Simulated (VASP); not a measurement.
Here is the system:

```xyz
5
Lattice="3.9312 0.0000 0.0000 0.0000 3.9312 0.0000 0.0000 0.0000 3.9312" Properties=species:S:1:pos:R:3 pbc="T T T"
K      0.0000     0.0000     0.0000
Nb     1.9656     1.9656     1.9656
O      1.9656     0.0000     1.9656
O      0.0000     1.9656     1.9656
O      1.9656     1.9656     0.0000
```

Method: PBE GGA, VASP's PBE PAW potentials (set 64) (plane waves; VASP 6.6.1). Run with 400 eV cut-off, 7×7×7 Γ-centred mesh, Fermi-Dirac smearing of 0.050 eV, potentials K_sv Nb_sv O.

At this cut-off the stress carries a Pulay error, which pulls relaxed volumes low.

Problem. Give the stress tensor in GPa (positive for a compressed cell).

Solution. 
```
9.72  0.00  0.00
0.00  9.72  0.00
0.00  0.00  9.72
```
The pressure is its mean diagonal, 9.72 GPa.

The structure is a typed KNbO3 crystal (Pm-3m). The cell was not relaxed at this level.
